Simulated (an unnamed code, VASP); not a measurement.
# SnTeSe in two plane-wave programs, part 2 of 3

Wanted: the spread between two codes on one cell, functional and k mesh. The cell is taken from a series of runs on this material, whose earlier steps may have relaxed, scaled, displaced or heated it; both programs get it as it stands.

VASP 6.6.1 and the unnamed code.

So far: The structure; the unnamed code: zone-centre phonons, PBE, pair 1.

**3. VASP: zone-centre phonons, PBE, pair 1**

Level of this step: PBE; plane waves and PAW (Sn_d, Se, Te) (VASP).

The same cell, functional, mesh and smearing now go to VASP, with its own data sets.

Lines of VASP's logs that name or quote its potential files are left out.

Contents of INCAR:

```
SYSTEM = SnTeSe
PREC = Accurate
ENCUT = 500
EDIFF = 1E-08
NELM = 120
ISMEAR = 1
SIGMA = 0.2
LREAL = .FALSE.
ALGO = Normal
GGA = PE
NBANDS = 19
LORBIT = 11
LWAVE = .FALSE.
LCHARG = .FALSE.
ISIF = 2
IBRION = 8
LASPH = .TRUE.
GGA_COMPAT = .FALSE.
NELMDL = -8
KPAR = 2
```

Contents of POSCAR:

```
SnTeSe
1.0
    3.9127600331      0.0000000000      0.0000000000
   -1.9563800165      3.3885495876      0.0000000000
    0.0000000000      0.0000000000     30.0000000000
Sn Se Te
1 1 1
Direct
    0.0000000000      0.0000000000      0.3355929058
    0.3333333333      0.6666666667      0.3882739387
    0.6666666667      0.3333333333      0.2727998221
```

Contents of KPOINTS:

```
Automatic mesh
0
Gamma
12 12 1
0 0 0
```

PAW data sets: Sn_d, Se and Te (PBE family, release 64).

Launch:

```sh
> mpirun -np 2 vasp_std
```

Numbers of over 12 decimals in the logs are rounded to 6 here.

Log:

```text
[banner, memory and clock lines left out]
running    2 mpi-ranks, on    1 nodes
 distrk:  each k-point on    1 cores,    2 groups
 distr:  one band on    1 cores,    1 groups

 POSCAR found type information on POSCAR SnSeTe
 POSCAR found :  3 types and       3 ions
 LDA part: xc-table for (Slater+PW92), standard interpolation
 POSCAR, INCAR and KPOINTS ok, starting setup
 FFT: planning ... GRIDC
 FFT: planning ... GRID_SOFT
 FFT: planning ... GRID
 WAVECAR not read
 entering main loop
       N       E                     dE             d eps       ncg     rms          rms(c)
DAV:   1     0.166895486042E+03    0.16690E+03   -0.10021E+04   874   0.970E+02
DAV:   2     0.708034039895E+01   -0.15982E+03   -0.15581E+03   968   0.210E+02
DAV:   3    -0.106303349953E+02   -0.17711E+02   -0.17630E+02   950   0.820E+01
DAV:   4    -0.111566286883E+02   -0.52629E+00   -0.52520E+00  1007   0.169E+01
DAV:   5    -0.111682328805E+02   -0.11604E-01   -0.11604E-01  1069   0.230E+00
DAV:   6    -0.111683638399E+02   -0.13096E-03   -0.13096E-03  1056   0.225E-01
DAV:   7    -0.111683689965E+02   -0.51566E-05   -0.51564E-05  1078   0.391E-02
DAV:   8    -0.111683690796E+02   -0.83153E-07   -0.83017E-07  1083   0.502E-03    0.601E+00
DAV:   9    -0.110053568851E+02    0.16301E+00   -0.52812E-01   970   0.596E+00    0.361E+00
DAV:  10    -0.109989313322E+02    0.64256E-02   -0.29604E-01   843   0.330E+00    0.814E-01
DAV:  11    -0.109918052742E+02    0.71261E-02   -0.71972E-02   887   0.145E+00    0.292E-01
DAV:  12    -0.109909279881E+02    0.87729E-03   -0.46287E-03   878   0.566E-01    0.212E-01
DAV:  13    -0.109908383752E+02    0.89613E-04   -0.14408E-03   903   0.184E-01    0.896E-02
DAV:  14    -0.109908074688E+02    0.30906E-04   -0.53428E-04   914   0.113E-01    0.338E-02
[...]
DAV:  24    -0.109910667988E+02   -0.29482E-05   -0.83639E-08   758   0.949E-04    0.237E-04
DAV:  25    -0.109910678173E+02   -0.10185E-05   -0.97121E-09   755   0.363E-04    0.218E-04
DAV:  26    -0.109910685641E+02   -0.74684E-06   -0.74870E-09   669   0.308E-04    0.107E-04
DAV:  27    -0.109910688739E+02   -0.30984E-06   -0.13693E-09   795   0.239E-04    0.690E-05
DAV:  28    -0.109910689780E+02   -0.10411E-06    0.56542E-10   727   0.851E-05    0.307E-05
DAV:  29    -0.109910690202E+02   -0.42152E-07    0.10453E-09   773   0.495E-05    0.153E-05
DAV:  30    -0.109910690394E+02   -0.19260E-07    0.11374E-09   715   0.353E-05    0.922E-06
DAV:  31    -0.109910690431E+02   -0.36594E-08    0.12360E-09   662   0.231E-05
   1 F= -.10991069E+02 E0= -.10991035E+02  d E =-.100854E-03
 Linear response reoptimize wavefunctions to high precision
DAV:   1    -0.109910690458E+02   -0.27153E-08    0.12449E-09   732   0.139E-05
DAV:   2    -0.109910690458E+02    0.50932E-10    0.12605E-09   565   0.580E-06
DAV:   3    -0.109910690458E+02    0.36380E-11    0.12476E-09   502   0.337E-06
 Linear response DOF=           6
 Linear response progress:
  Degree of freedom:   1/  6
       N       E                     dE             d eps       ncg     rms          rms(c)
RMM:   1    -0.209321637253E+00   -0.20932E+00    0.66868E-01  3326   0.128E+01
RMM:   2    -0.214764059866E+00   -0.54424E-02   -0.14220E-02  5102   0.886E-01    0.740E-02
RMM:   3    -0.214692148938E+00    0.71911E-04   -0.12205E-03  5600   0.239E-01    0.389E-02
RMM:   4    -0.214478527398E+00    0.21362E-03   -0.11446E-04  5713   0.754E-02    0.190E-02
RMM:   5    -0.214363972342E+00    0.11456E-03   -0.19191E-05  5530   0.312E-02    0.465E-03
RMM:   6    -0.214363952961E+00    0.19381E-07   -0.26189E-06  6282   0.118E-02    0.247E-03
RMM:   7    -0.214371924200E+00   -0.79712E-05   -0.41496E-07  6016   0.464E-03    0.214E-04
RMM:   8    -0.214371400404E+00    0.52380E-06   -0.77169E-08  6390   0.196E-03    0.209E-04
RMM:   9    -0.214372600335E+00   -0.11999E-05   -0.48103E-08  6135   0.870E-04    0.233E-05
RMM:  10    -0.214372628797E+00   -0.28462E-07    0.11638E-08  6478   0.407E-04    0.124E-05
RMM:  11    -0.214372605296E+00    0.23502E-07    0.59172E-09  6358   0.203E-04    0.113E-05
RMM:  12    -0.214372607570E+00   -0.22741E-08    0.89167E-09  6394   0.107E-04    0.399E-06
 first order change of Fermi-energy  -0.27191E-04
 force on displaced ion       1 direction 1 :  -3.773  -0.000  -0.000
 Linear response progress:
  Degree of freedom:   2/  6
       N       E                     dE             d eps       ncg     rms          rms(c)
RMM:   1    -0.235954320638E+00   -0.23595E+00    0.61796E-01   865   0.126E+01
RMM:   2    -0.240662689366E+00   -0.47084E-02   -0.15981E-02  1320   0.877E-01    0.116E-01
RMM:   3    -0.239838219884E+00    0.82447E-03   -0.15004E-03  1472   0.253E-01    0.740E-02
RMM:   4    -0.239541249400E+00    0.29697E-03   -0.20873E-04  1400   0.948E-02    0.440E-02
RMM:   5    -0.239158793741E+00    0.38246E-03   -0.74447E-05  1434   0.562E-02    0.125E-02
RMM:   6    -0.239151608563E+00    0.71852E-05   -0.94183E-06  1563   0.201E-02    0.682E-03
RMM:   7    -0.239199770850E+00   -0.48162E-04   -0.20300E-06  1503   0.895E-03    0.168E-03
RMM:   8    -0.239197659233E+00    0.21116E-05   -0.45736E-07  1515   0.394E-03    0.109E-03
RMM:   9    -0.239199807362E+00   -0.21481E-05    0.99086E-08  1520   0.170E-03    0.514E-04
RMM:  10    -0.239202986648E+00   -0.31793E-05   -0.20470E-07  1486   0.916E-04    0.107E-04
[...]
RMM:  14    -0.239204059916E+00   -0.13937E-06    0.14852E-07  1609   0.120E-04    0.225E-05
RMM:  15    -0.239204209950E+00   -0.15003E-06   -0.32952E-08  1544   0.667E-05    0.836E-06
RMM:  16    -0.239204199496E+00    0.10454E-07    0.26801E-08  1540   0.421E-05    0.695E-06
RMM:  17    -0.239204246826E+00   -0.47330E-07   -0.12704E-08  1491   0.307E-05    0.284E-06
RMM:  18    -0.239204243820E+00    0.30065E-08    0.25122E-09  1514   0.156E-05    0.272E-06
 first order change of Fermi-energy   0.11484E+01
 force on displaced ion       1 direction 3 :   0.000  -0.000 -10.981
 Linear response progress:
  Degree of freedom:   3/  6
       N       E                     dE             d eps       ncg     rms          rms(c)
RMM:   1    -0.799080336973E-01   -0.79908E-01    0.80430E-02  6438   0.138E+00
RMM:   2    -0.791095425622E-01    0.79849E-03   -0.28161E-03  4769   0.278E-01    0.814E-02
RMM:   3    -0.793061076533E-01   -0.19657E-03   -0.19008E-04  5398   0.795E-02    0.431E-02
RMM:   4    -0.795797418940E-01   -0.27363E-03   -0.49234E-05  5496   0.411E-02    0.692E-03
RMM:   5    -0.796076672036E-01   -0.27925E-04   -0.43680E-06  5956   0.124E-02    0.356E-03
RMM:   6    -0.796009790580E-01    0.66881E-05   -0.40289E-07  5706   0.337E-03    0.966E-04
RMM:   7    -0.796057855308E-01   -0.48065E-05   -0.15859E-07  5815   0.114E-03    0.382E-04
RMM:   8    -0.796066383017E-01   -0.85277E-06   -0.66644E-08  5921   0.431E-04    0.576E-05
RMM:   9    -0.796066894583E-01   -0.51157E-07    0.18109E-07  6235   0.147E-04    0.229E-05
RMM:  10    -0.796066006733E-01    0.88785E-07   -0.67453E-09  6008   0.536E-05    0.761E-06
RMM:  11    -0.796065824704E-01    0.18203E-07   -0.14033E-08  6115   0.178E-05    0.427E-06
RMM:  12    -0.796066165342E-01   -0.34064E-07   -0.30396E-09  5762   0.909E-06    0.119E-06
RMM:  13    -0.796066175365E-01   -0.10023E-08   -0.37610E-09  5195   0.318E-06    0.575E-07
 first order change of Fermi-energy   0.63680E-04
 force on displaced ion       2 direction 1 :  -2.629  -0.000  -0.000
 Linear response progress:
  Degree of freedom:   4/  6
       N       E                     dE             d eps       ncg     rms          rms(c)
RMM:   1    -0.113525434622E+00   -0.11353E+00    0.83736E-02  1603   0.145E+00
RMM:   2    -0.111911882909E+00    0.16136E-02   -0.26801E-03  1318   0.252E-01    0.850E-02
RMM:   3    -0.111680424063E+00    0.23146E-03   -0.26118E-04  1407   0.850E-02    0.446E-02
RMM:   4    -0.111632641694E+00    0.47782E-04   -0.62787E-05  1297   0.408E-02    0.273E-02
RMM:   5    -0.111607515147E+00    0.25127E-04   -0.32177E-05  1403   0.313E-02    0.897E-03
RMM:   6    -0.111602251483E+00    0.52637E-05   -0.25475E-06  1456   0.994E-03    0.371E-03
RMM:   7    -0.111601598189E+00    0.65329E-06   -0.52215E-07  1435   0.373E-03    0.839E-04
RMM:   8    -0.111604015636E+00   -0.24174E-05   -0.79878E-08  1371   0.161E-03    0.368E-04
RMM:   9    -0.111606178458E+00   -0.21628E-05   -0.52134E-08  1423   0.827E-04    0.179E-04
RMM:  10    -0.111607163884E+00   -0.98543E-06   -0.33925E-08  1443   0.455E-04    0.960E-05
RMM:  11    -0.111609261634E+00   -0.20978E-05   -0.10355E-07  1402   0.559E-04    0.705E-05
RMM:  12    -0.111609837571E+00   -0.57594E-06   -0.15159E-07  1457   0.276E-04    0.334E-05
RMM:  13    -0.111609971661E+00   -0.13409E-06   -0.41984E-07  1522   0.135E-04    0.221E-05
RMM:  14    -0.111609948740E+00    0.22921E-07   -0.53748E-08  1512   0.832E-05    0.120E-05
RMM:  15    -0.111609960029E+00   -0.11289E-07   -0.94273E-08  1456   0.580E-05    0.656E-06
RMM:  16    -0.111609961310E+00   -0.12808E-08   -0.11324E-08  1428   0.399E-05    0.463E-06
 first order change of Fermi-energy  -0.39093E+00
 force on displaced ion       2 direction 3 :  -0.000  -0.000  -7.897
 Linear response progress:
  Degree of freedom:   5/  6
       N       E                     dE             d eps       ncg     rms          rms(c)
RMM:   1    -0.429208849809E-01   -0.42921E-01    0.28047E-02  6319   0.879E-01
RMM:   2    -0.425826611972E-01    0.33822E-03   -0.19934E-03  4961   0.236E-01    0.549E-02
RMM:   3    -0.426965365161E-01   -0.11388E-03   -0.14141E-04  5496   0.691E-02    0.387E-02
RMM:   4    -0.427921318186E-01   -0.95595E-04   -0.15335E-05  5629   0.254E-02    0.148E-02
RMM:   5    -0.428515810174E-01   -0.59449E-04   -0.23684E-06  5583   0.109E-02    0.254E-03
RMM:   6    -0.428529446953E-01   -0.13637E-05   -0.39913E-07  5661   0.368E-03    0.444E-04
RMM:   7    -0.428530278730E-01   -0.83178E-07   -0.73638E-08  5896   0.987E-04    0.248E-04
RMM:   8    -0.428535899467E-01   -0.56207E-06   -0.31872E-08  5833   0.357E-04    0.422E-05
RMM:   9    -0.428537551368E-01   -0.16519E-06    0.20903E-07  6186   0.128E-04    0.166E-05
RMM:  10    -0.428537465280E-01    0.86088E-08    0.89611E-08  5999   0.419E-05    0.988E-06
 first order change of Fermi-energy  -0.22178E-04
 force on displaced ion       3 direction 1 :  -1.814  -0.000   0.000
 Linear response progress:
  Degree of freedom:   6/  6
       N       E                     dE             d eps       ncg     rms          rms(c)
RMM:   1    -0.771470910338E-01   -0.77147E-01    0.46973E-02  1609   0.102E+00
RMM:   2    -0.765180282760E-01    0.62906E-03   -0.22297E-03  1373   0.228E-01    0.915E-02
RMM:   3    -0.764020964310E-01    0.11593E-03   -0.19410E-04  1345   0.752E-02    0.626E-02
RMM:   4    -0.764852674177E-01   -0.83171E-04   -0.50930E-05  1305   0.365E-02    0.325E-02
RMM:   5    -0.764657703155E-01    0.19497E-04   -0.11061E-05  1403   0.193E-02    0.116E-02
RMM:   6    -0.764647395133E-01    0.10308E-05   -0.10051E-06  1342   0.656E-03    0.755E-03
RMM:   7    -0.764616025630E-01    0.31370E-05   -0.39158E-07  1408   0.393E-03    0.162E-03
RMM:   8    -0.764630407631E-01   -0.14382E-05   -0.32947E-08  1472   0.115E-03    0.399E-04
RMM:   9    -0.764650229207E-01   -0.19822E-05   -0.37252E-09  1391   0.661E-04    0.210E-04
RMM:  10    -0.764658571092E-01   -0.83419E-06    0.75614E-08  1475   0.289E-04    0.106E-04
RMM:  11    -0.764668009893E-01   -0.94388E-06    0.80836E-08  1347   0.400E-04    0.733E-05
RMM:  12    -0.764669454989E-01   -0.14451E-06   -0.26278E-07  1516   0.153E-04    0.310E-05
RMM:  13    -0.764673039253E-01   -0.35843E-06   -0.30571E-08  1353   0.150E-04    0.211E-05
RMM:  14    -0.764673004418E-01    0.34834E-08   -0.27424E-08  1413   0.678E-05    0.157E-05
 first order change of Fermi-energy  -0.75845E+00
 force on displaced ion       3 direction 3 :   0.000   0.000  -5.125
 Linear response finished
```

Parts of OUTCAR (step 3):

```text
ion  position               nearest neighbor table
   1  0.000  0.000  0.336-   2 2.76   2 2.76   2 2.76   3 2.94   3 2.94   3 2.94
   2  0.333  0.667  0.388-   1 2.76   1 2.76   1 2.76
   3  0.667  0.333  0.273-   1 2.94   1 2.94   1 2.94

  LATTYP: Found a hexagonal cell.
 ALAT       =     3.9127600331
 C/A-ratio  =     7.6672220495

 Subroutine GETGRP returns: Found  6 space group operations
 (whereof  6 operations were pure point group operations)

The static configuration has the point symmetry C_3v.

 Found     19 irreducible k-points:

   k-points           NKPTS =     19   k-points in BZ     NKDIM =     19   number of bands    NBANDS=     19

   dimension x,y,z NGX =    30 NGY =   30 NGZ =  224
   dimension x,y,z NGXF=    60 NGYF=   60 NGZF=  448

   ENCUT  =  500.0 eV  36.75 Ry    6.06 a.u.   7.13  7.13 54.70*2*pi/ulx,y,z

   NELECT =      26.0000    total number of electrons

 k-points in reciprocal lattice and weights: Automatic mesh
   0.00000000  0.00000000  0.00000000       0.007
   0.08333333 -0.00000000  0.00000000       0.042
   0.16666667  0.00000000  0.00000000       0.042
   0.25000000 -0.00000000  0.00000000       0.042
   0.33333333 -0.00000000  0.00000000       0.042
   0.41666667 -0.00000000  0.00000000       0.042
   0.50000000 -0.00000000  0.00000000       0.021
   0.08333333  0.08333333  0.00000000       0.042
   0.16666667  0.08333333  0.00000000       0.083
[...]
0.33333333  0.25000000  0.00000000       0.083
   0.33333333  0.33333333  0.00000000       0.014

 average (electrostatic) potential at core
       1-110.0996       2 -60.9850       3 -96.8712

  Total        1.0453652      1.0453652      0.0339097      0.0000000      0.0000000     -0.0000000
  in kB        4.2107580      4.2107580      0.1365892      0.0000000      0.0000000     -0.0000000
  external PRESSURE =       2.8527018 kB  Pullay stress =       0.0000000 kB

  energy-cutoff  :      500.00
  volume of cell :      397.76
      direct lattice vectors                 reciprocal lattice vectors
     3.912760033  0.000000000  0.000000000     0.255574068  0.147555757  0.000000000
    -1.956380017  3.388549588  0.000000000     0.000000000  0.295111514  0.000000000
     0.000000000  0.000000000 30.000000000     0.000000000  0.000000000  0.033333333

 POSITION                                       TOTAL-FORCE (eV/Angst)
 -----------------------------------------------------------------------------------
      0.00000      0.00000     10.06779        -0.000000      0.000000     -0.009061
     -0.00000      2.25903     11.64822         0.000000      0.000000      0.017976
      1.95638      1.12952      8.18399        -0.000000     -0.000000     -0.008914
 -----------------------------------------------------------------------------------
    total drift:                               -0.000000     -0.000000     -0.001736

 Eigenvectors and eigenvalues of the dynamical matrix
 ----------------------------------------------------

   1 f  =    6.438123 THz    40.451918 2PiTHz  214.752658 cm-1    26.625924 meV
             X         Y         Z           dx          dy          dz
      0.000000  0.000000 10.067787    -0.000000    0.000000   -0.702245
     -0.000000  2.259033 11.648218    -0.000000    0.000000    0.700393
      1.956380  1.129517  8.183995     0.000000   -0.000000    0.127680

   2 f  =    3.926375 THz    24.670140 2PiTHz  130.969762 cm-1    16.238174 meV
             X         Y         Z           dx          dy          dz
      0.000000  0.000000 10.067787    -0.000000    0.000000    0.374923
     -0.000000  2.259033 11.648218     0.000000   -0.000000    0.516281
      1.956380  1.129517  8.183995     0.000000   -0.000000   -0.769991

   3 f  =    3.728879 THz    23.429238 2PiTHz  124.382018 cm-1    15.421398 meV
             X         Y         Z           dx          dy          dz
      0.000000  0.000000 10.067787     0.384116    0.599049    0.000000
     -0.000000  2.259033 11.648218    -0.371762   -0.579783   -0.000000
      1.956380  1.129517  8.183995    -0.074871   -0.116765   -0.000000

   4 f  =    3.728879 THz    23.429238 2PiTHz  124.382018 cm-1    15.421398 meV
             X         Y         Z           dx          dy          dz
      0.000000  0.000000 10.067787    -0.599049    0.384116   -0.000000
     -0.000000  2.259033 11.648218     0.579783   -0.371762   -0.000000
      1.956380  1.129517  8.183995     0.116765   -0.074871    0.000000

   5 f  =    2.339738 THz    14.701008 2PiTHz   78.045260 cm-1     9.676375 meV
             X         Y         Z           dx          dy          dz
      0.000000  0.000000 10.067787     0.196597    0.306602   -0.000000
     -0.000000  2.259033 11.648218     0.286342    0.446563   -0.000000
      1.956380  1.129517  8.183995    -0.413180   -0.644373   -0.000000

   6 f  =    2.339738 THz    14.701008 2PiTHz   78.045260 cm-1     9.676375 meV
             X         Y         Z           dx          dy          dz
      0.000000  0.000000 10.067787    -0.306602    0.196597    0.000000
     -0.000000  2.259033 11.648218    -0.446563    0.286342   -0.000000
      1.956380  1.129517  8.183995     0.644373   -0.413180    0.000000

   7 f/i=    0.007593 THz     0.047710 2PiTHz    0.253285 cm-1     0.031403 meV
             X         Y         Z           dx          dy          dz
      0.000000  0.000000 10.067787    -0.000000    0.000000   -0.605215
     -0.000000  2.259033 11.648218    -0.000000    0.000000   -0.492853
      1.956380  1.129517  8.183995    -0.000000    0.000000   -0.625149

   8 f/i=    0.014499 THz     0.091102 2PiTHz    0.483644 cm-1     0.059964 meV
             X         Y         Z           dx          dy          dz
      0.000000  0.000000 10.067787     0.529283   -0.284253   -0.000000
     -0.000000  2.259033 11.648218     0.435385   -0.233825   -0.000000
      1.956380  1.129517  8.183995     0.553571   -0.297297   -0.000000

   9 f/i=    0.014499 THz     0.091102 2PiTHz    0.483644 cm-1     0.059964 meV
             X         Y         Z           dx          dy          dz
      0.000000  0.000000 10.067787     0.284253    0.529283   -0.000000
     -0.000000  2.259033 11.648218     0.233825    0.435385   -0.000000
      1.956380  1.129517  8.183995     0.297297    0.553571   -0.000000

 ELASTIC MODULI CONTR FROM IONIC RELAXATION (kBar)
 Direction    XX          YY          ZZ          XY          YZ          ZX
 --------------------------------------------------------------------------------
 XX         -49.1106    -28.8981    -79.6715     -0.0000     14.4126      0.0000
 YY         -28.8981    -49.1106    -79.6715     -0.0000    -14.4126     -0.0000
 ZZ         -79.6715    -79.6715   -174.8153     -0.0000     -0.0000      0.0000
 XY          -0.0000     -0.0000     -0.0000    -10.1062     -0.0000     25.6654
 YZ          14.4126    -14.4126     -0.0000     -0.0000    -31.9957     -0.0000
 ZX           0.0000     -0.0000      0.0000     25.6654     -0.0000    -84.4673
 --------------------------------------------------------------------------------
```

**4. Side by side**

Known differences besides the potentials themselves: the unnamed code cuts the interaction across the vacuum, VASP repeats the sheet without a dipole correction; the data sets hold 46 valence electrons in the unnamed code (on its PAW soft_1 files) and 26 in VASP; the cutoff is 420 eV in the unnamed code and 500 eV in VASP. Total energies have different zeros and are not compared.

The two programs side by side:

```
                  quantity  unnamed  VASP  difference
optical mode 1 to 2 (cm⁻¹)    77.8   78.0     -0.25 %
optical mode 3 to 4 (cm⁻¹)   123.8  124.4     -0.44 %
     optical mode 5 (cm⁻¹)   130.6  131.0     -0.30 %
     optical mode 6 (cm⁻¹)   214.6  214.8     -0.07 %
```

Modes are paired by rising frequency, not by their patterns, so a pair may set unlike modes beside each other; they are those without the splitting of longitudinal modes. Where the cell holds vacuum, a pressure given here is an average over it and none of the material.

[end of part 2 of 3]

[Lines on the potential files, build, host, timing and source positions are cut from VASP's logs without a mark.]

[Logs are printed without paths, hosts, clocks, repeated set-up lines and the standing remarks that a program may print on its own settings, such as how far it seeks lower states.]

[Hosts, paths, dates, database ids (printed as entryN), source tags and the programs' standing remarks are cut or masked in the printed files.]

[VASP runs that did not converge can be left out without a line of their own.]
